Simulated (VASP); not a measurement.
OSZICAR of a VASP run on Sn (diamond):

File OSZICAR:
```
       N       E                     dE             d eps       ncg     rms          rms(c)
DAV:   1     0.206785107280E+03    0.20679E+03   -0.14864E+04  1692   0.228E+03
DAV:   2     0.110263765479E+02   -0.19576E+03   -0.19373E+03  1694   0.439E+02
DAV:   3    -0.835929530275E+01   -0.19386E+02   -0.19118E+02  1912   0.147E+02
DAV:   4    -0.899568363891E+01   -0.63639E+00   -0.63545E+00  1970   0.289E+01
DAV:   5    -0.901929371735E+01   -0.23610E-01   -0.23609E-01  2284   0.513E+00    0.384E+00
DAV:   6    -0.890971799801E+01    0.10958E+00   -0.52979E-02  1842   0.268E+00    0.217E+00
DAV:   7    -0.885564682214E+01    0.54071E-01   -0.93326E-02  1748   0.274E+00    0.160E-01
DAV:   8    -0.885634090151E+01   -0.69408E-03   -0.57993E-03  1902   0.895E-01    0.708E-02
DAV:   9    -0.885643466073E+01   -0.93759E-04   -0.20973E-04  2240   0.121E-01    0.254E-02
DAV:  10    -0.885643000819E+01    0.46525E-05   -0.30135E-05  2192   0.688E-02    0.713E-03
DAV:  11    -0.885643030279E+01   -0.29459E-06   -0.12817E-06  1332   0.977E-03
   1 F= -.69192938E+01 E0= -.69192892E+01  d E =-.691929E+01
```

Task: Which electronic solver shows in the log?

Result: It is blocked Davidson (ALGO = Normal, or the opening steps of other solvers). The INCAR had ALGO = Normal.

Task: Can the final energy be trusted as converged?

Result: Self-consistency was reached. It stopped with EDIFF = 1E-6, NELM = 100, NSW = 40 and EDIFFG = -0.02 after 1 ionic step (LDA (Ceperley-Alder, Perdew-Zunger), plane waves, VASP's LDA PAW potentials (set 64)).

The compound is Sn in the diamond structure, grey tin, stable below 13 °C at ambient pressure but only hypothetical at the pressure of this run. The cell was relaxed under an external pressure of 5 GPa (PSTRESS = 50), in this run too. F and E0 on the last line therefore include the pV term: F is an enthalpy, while the energy itself is that of the last DAV line, -8.8564 eV.
